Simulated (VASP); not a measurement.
Relaxed, unreconstructed slabs of Mo (bcc). All values below come from PBE GGA, VASP's PBE PAW potentials (set 64) (plane waves; VASP).

Slab and bulk use different k-meshes, so the surface energy is good to a few per cent at best.

### Question
Order the faces (110) [7 atoms], (100) [10 atoms], (211) [7 atoms], (111) [10 atoms] by surface energy, lowest first.

### Answer
(110) [7 atoms] (2.79 J/m²), (211) [7 atoms] (2.90 J/m²), (111) [10 atoms] (2.99 J/m²), (100) [10 atoms] (3.15 J/m²)

### Question
And what are their work functions?

### Answer
(110) [7 atoms] 4.48 eV, (100) [10 atoms] 3.87 eV, (211) [7 atoms] 3.96 eV, (111) [10 atoms] 3.95 eV.

Runs of the series that failed, ran out of time, didn't relax or are held back are left out, and each face is given by its thickest slab.

The cell is a thin slab with vacuum, built from Mo (bcc).
